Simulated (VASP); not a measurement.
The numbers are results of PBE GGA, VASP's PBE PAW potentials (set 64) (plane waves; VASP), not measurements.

VASP ran on this input.

KPOINTS:
```
Automatic mesh
0
G
 4 4 1
```

### POSCAR
```
Ge(111) with 2 NH2 and H
1
    8.1458700000     0.0000000000     0.0000000000
   -4.0729350000     7.0545300000     0.0000000000
    0.0000000000     0.0000000000    29.7279970000
Ge H N
32 10 2
Direct
  0.0000013515   0.0000006479   0.3055686018
  0.1666767468   0.3333380337   0.3330928159
  0.1666467311   0.3333241047   0.4171037312
  0.3333151441   0.1666574728   0.4453274732
  0.3333223911   0.1666613733   0.5291643676
  0.0000657170   0.0001174105   0.5572249852
  0.9996225122   0.9998089335   0.6411749260
  0.1650527730   0.3326646653   0.6670801368
  0.0000013515   0.5000006479   0.3055686018
  0.1666767468   0.8333380337   0.3330928159
  0.1666467311   0.8333241047   0.4171037312
  0.3333151441   0.6666574728   0.4453274732
  0.3333223911   0.6666613733   0.5291643676
  0.0000657170   0.5001174105   0.5572249852
  0.9996225122   0.4998089335   0.6411749260
  0.1650527730   0.8326646653   0.6670801368
  0.5000169875   0.0000075820   0.3055651289
  0.6666566845   0.3333334947   0.3330948238
  0.6667109591   0.3333524578   0.4170999040
  0.8333497978   0.1666964023   0.4453336722
  0.8333588614   0.1666688780   0.5291357414
  0.5000331175   0.0000304512   0.5572459673
  0.5005587952   0.0002935367   0.6413600673
  0.6666824724   0.3333644662   0.6688447193
  0.5000169875   0.5000075820   0.3055651289
  0.6666566845   0.8333334947   0.3330948238
  0.6667109591   0.8333524578   0.4170999040
  0.8333497978   0.6666964023   0.4453336722
  0.8333588614   0.6666688780   0.5291357414
  0.5000331175   0.5000304512   0.5572459673
  0.5005587952   0.5002935367   0.6413600673
  0.6666824724   0.8333644662   0.6688447193
  0.0000022375   0.0000012815   0.2525615137
  0.0000022375   0.5000012815   0.2525615137
  0.4999978992   0.0000007486   0.2525597022
  0.4999978992   0.5000007486   0.2525597022
  0.1212120015   0.9144508992   0.7477153225
  0.0945678446   0.7052241288   0.7477088403
  0.1212120015   0.4144508992   0.7477153225
  0.0945678446   0.2052241288   0.7477088403
  0.6667107226   0.8333548426   0.7218883545
  0.6667107226   0.3333548426   0.7218883545
  0.1705332524   0.8347071889   0.7323312049
  0.1705332524   0.3347071889   0.7323312049
```

**INCAR**
```
! general
SYSTEM   =  Ge(111) with 2 NH2 and H
PREC     =  Normal
ENCUT    =  450   ! plane-wave cut-off (eV)
LREAL    =  Auto
LASPH    =  T
SYMPREC  =  1E-4

! electronic loop
EDIFF    =  1E-6
NELM     =  100
NELMIN   =  4
ALGO     =  Normal   ! blocked Davidson
LMAXMIX  =  4   ! l cut-off of mixed one-centre charges

! smearing
ISMEAR   =  0
SIGMA    =  0.05

! functional
GGA      =  PE

! output
LWAVE    =  F
LCHARG   =  F
LORBIT   =  11
LVHAR    =  T

! other
LDIPOL   =  T
IDIPOL   =  3
DIPOL    =  0.5 0.5 0.5
```

POTCAR, in this order: Ge H N (PBE.64 set). Program: vasp_std. Read from the step before: WAVECAR.

What VASP printed:

OUTCAR:
```
 ion  position               nearest neighbor table
   1  0.000  0.000  0.306-  33 1.58   2 2.49  10 2.49  26 2.49
   2  0.167  0.333  0.333-   1 2.49   9 2.49  25 2.49   3 2.50
   3  0.167  0.333  0.417-  20 2.50  12 2.50   4 2.50   2 2.50
   4  0.333  0.167  0.445-   5 2.49  11 2.50   3 2.50  19 2.50
   5  0.333  0.167  0.529-   4 2.49   6 2.49  22 2.50  30 2.50
   6  0.000  0.000  0.557-   5 2.49  21 2.49   7 2.50  29 2.50
   7  1.000  1.000  0.641-  16 2.47   8 2.47  32 2.49   6 2.50
   8  0.165  0.333  0.667-  44 1.94  15 2.47   7 2.47  31 2.49
   9  0.000  0.500  0.306-  34 1.58  10 2.49   2 2.49  18 2.49
  10  0.167  0.833  0.333-   9 2.49   1 2.49  17 2.49  11 2.50
  11  0.167  0.833  0.417-  28 2.50   4 2.50  12 2.50  10 2.50
  12  0.333  0.667  0.445-  13 2.49   3 2.50  11 2.50  27 2.50
  13  0.333  0.667  0.529-  12 2.49  14 2.49  30 2.50  22 2.50
  14  0.000  0.500  0.557-  13 2.49  29 2.49  15 2.50  21 2.50
  15  1.000  0.500  0.641-   8 2.47  16 2.47  24 2.49  14 2.50
  16  0.165  0.833  0.667-  43 1.94   7 2.47  15 2.47  23 2.49
  17  0.500  0.000  0.306-  35 1.58  26 2.49  18 2.49  10 2.49
  18  0.667  0.333  0.333-  25 2.49  17 2.49   9 2.49  19 2.50
  19  0.667  0.333  0.417-  20 2.50  28 2.50   4 2.50  18 2.50
  20  0.833  0.167  0.445-  21 2.49   3 2.50  19 2.50  27 2.50
  21  0.833  0.167  0.529-  20 2.49   6 2.49  22 2.50  14 2.50
  22  0.500  0.000  0.557-   5 2.50  21 2.50  13 2.50  23 2.50
  23  0.501  0.000  0.641-  16 2.49  32 2.49  24 2.49  22 2.50
  24  0.667  0.333  0.669-  42 1.58  31 2.49  23 2.49  15 2.49
...
```

### OSZICAR
```
       N       E                     dE             d eps       ncg     rms          rms(c)
DAV:   1    -0.193318811394E+03   -0.19332E+03   -0.38485E-04  2011   0.603E-02    0.137E-02
DAV:   2    -0.193318795342E+03    0.16052E-04   -0.10280E-04  2263   0.296E-02    0.955E-03
DAV:   3    -0.193318782411E+03    0.12931E-04   -0.15762E-05  2280   0.164E-02    0.468E-03
DAV:   4    -0.193318776988E+03    0.54225E-05   -0.21045E-05  2288   0.136E-02    0.393E-03
DAV:   5    -0.193318776350E+03    0.63874E-06   -0.47734E-06  2287   0.606E-03
   1 F= -.19331878E+03 E0= -.19331877E+03  d E =-.185355E-04
```

**OUTCAR**
```
------------------------ aborting loop because EDIFF is reached ----------------------------------------
  FORCE on cell =-STRESS in cart. coord.  units (eV):
  Direction    XX          YY          ZZ          XY          YZ          ZX
  --------------------------------------------------------------------------------------
  Total        1.2628522      2.0418164     -6.4405607     -0.6733948      0.1131813      0.8757278
  in kB        1.1843823      1.9149439     -6.0403632     -0.6315520      0.1061486      0.8213126
  external PRESSURE =      -0.9803456 kB  Pullay stress =       0.0000000 kB
  volume of cell :     1708.33
      direct lattice vectors                 reciprocal lattice vectors
     8.145870000  0.000000000  0.000000000     0.122761596  0.070876444  0.000000000
    -4.072935000  7.054530000  0.000000000     0.000000000  0.141752888  0.000000000
     0.000000000  0.000000000 29.727997000     0.000000000  0.000000000  0.033638324
 POSITION                                       TOTAL-FORCE (eV/Angst)
 -----------------------------------------------------------------------------------
      0.00001      0.00000      9.08394        -0.000611     -0.000250      0.069067
      0.00006      2.35154      9.90218         0.000659      0.000425     -0.098830
     -0.00012      2.35144     12.39966        -0.003163     -0.001517     -0.050141
      2.03636      1.17569     13.23869        -0.003366     -0.001950     -0.008364
      2.03640      1.17572     15.73100         0.004787      0.004232      0.014571
      0.00006      0.00083     16.56518        -0.008228      0.007453     -0.004774
      4.07064      7.05318     19.06085        -0.139137     -0.069719     -0.118374
     -0.01042      2.34679     19.83096        -0.020304     -0.007814      0.798655
     -2.03646      3.52727      9.08394        -0.000611     -0.000250      0.069067
     -2.03640      5.87881      9.90218         0.000659      0.000425     -0.098830
     -2.03659      5.87871     12.39966        -0.003163     -0.001517     -0.050141
     -0.00011      4.70296     13.23869        -0.003366     -0.001950     -0.008364
     -0.00007      4.70298     15.73100         0.004787      0.004232      0.014571
     -2.03641      3.52809     16.56518        -0.008228      0.007453     -0.004774
      6.10711      3.52592     19.06085        -0.139137     -0.069719     -0.118374
     -2.04689      5.87406     19.83096        -0.020304     -0.007814      0.798655
      4.07304      0.00005      9.08384         0.000019      0.000422      0.067356
      4.07285      2.35151      9.90224        -0.001606     -0.000360     -0.098841
      4.07322      2.35164     12.39954         0.002658      0.002790     -0.048819
      6.10942      1.17596     13.23888         0.001695     -0.004458     -0.015723
      6.10960      1.17577     15.73015        -0.002611      0.003169     -0.006685
      4.07308      0.00021     16.56581         0.012050      0.008757      0.049569
      4.07629      0.00207     19.06635         0.046019      0.030744      0.020302
      4.07294      2.35173     19.88341        -0.024067     -0.010221      0.022233
      2.03657      3.52732      9.08384         0.000019      0.000422      0.067356
      2.03639      5.87878      9.90224        -0.001606     -0.000360     -0.098841
      2.03675      5.87891     12.39954         0.002658      0.002790     -0.048819
      4.07295      4.70323     13.23888         0.001695     -0.004458     -0.015723
      4.07313      4.70304     15.73015        -0.002611      0.003169     -0.006685
      2.03661      3.52748     16.56581         0.012050      0.008757      0.049569
      2.03982      3.52934     19.06635         0.046019      0.030744      0.020302
      2.03647      5.87899     19.88341        -0.024067     -0.010221      0.022233
      0.00001      0.00001      7.50815        -0.000849     -0.000426      0.099374
     -2.03645      3.52727      7.50815        -0.000849     -0.000426      0.099374
      4.07291      0.00001      7.50809        -0.000905     -0.000265      0.097937
      2.03645      3.52727      7.50809        -0.000905     -0.000265      0.097937
     -2.73712      6.45102     22.22808         0.121835      0.154548     -0.363650
     -2.10199      4.97502     22.22789         0.124554     -0.062330     -0.364740
     -0.70065      2.92376     22.22808         0.121835      0.154548     -0.363650
     -0.06553      1.44776     22.22789         0.124554     -0.062330     -0.364740
      2.03674      5.87893     21.46029         0.008277      0.005062     -0.140612
      4.07321      2.35166     21.46029         0.008277      0.005062     -0.140612
     -2.01057      5.88847     21.77074        -0.117706     -0.058293      0.080488
      0.02590      2.36120     21.77074        -0.117706     -0.058293      0.080488
 -----------------------------------------------------------------------------------
    total drift:                                0.018897      0.006488      0.093914
  FREE ENERGIE OF THE ION-ELECTRON SYSTEM (eV)
  ---------------------------------------------------
  free  energy   TOTEN  =      -193.3187763496 eV

  energy  without entropy=     -193.3187578141  energy(sigma->0) =     -193.31876708

 total charge

# of ion       s       p       d       tot
------------------------------------------
    1        1.109   1.274   0.066   2.450
    2        1.123   1.226   0.053   2.402
    3        1.129   1.211   0.054   2.395
    4        1.132   1.209   0.055   2.396
    5        1.131   1.211   0.055   2.397
    6        1.131   1.212   0.054   2.397
    7        1.129   1.245   0.054   2.427
    8        1.107   1.207   0.101   2.414
    9        1.109   1.274   0.066   2.450
   10        1.123   1.226   0.053   2.402
   11        1.129   1.211   0.054   2.395
   12        1.132   1.209   0.055   2.396
   13        1.131   1.211   0.055   2.397
   14        1.131   1.212   0.054   2.397
   15        1.129   1.245   0.054   2.427
   16        1.107   1.207   0.101   2.414
   17        1.109   1.274   0.066   2.450
   18        1.123   1.226   0.053   2.403
   19        1.130   1.211   0.054   2.395
   20        1.132   1.210   0.055   2.397
   21        1.132   1.210   0.055   2.397
   22        1.130   1.212   0.054   2.396
   23        1.129   1.226   0.053   2.407
   24        1.108   1.274   0.066   2.448
   25        1.109   1.274   0.066   2.450
   26        1.123   1.226   0.053   2.403
   27        1.130   1.211   0.054   2.395
   28        1.132   1.210   0.055   2.397
   29        1.132   1.210   0.055   2.397
   30        1.130   1.212   0.054   2.396
   31        1.129   1.226   0.053   2.407
   32        1.108   1.274   0.066   2.448
   33        0.525   0.011   0.000   0.535
   34        0.525   0.011   0.000   0.535
   35        0.525   0.011   0.000   0.535
   36        0.525   0.011   0.000   0.535
   37        0.635   0.079   0.000   0.714
   38        0.636   0.079   0.000   0.716
   39        0.635   0.079   0.000   0.714
   40        0.636   0.079   0.000   0.716
...
```
(Selected blocks of OUTCAR.)

This is a single-point run: the atoms and cell were held fixed, and the geometry is not relaxed, with forces up to 0.80 eV/Å.

The cell is a thin slab with vacuum, built from Ge (diamond).
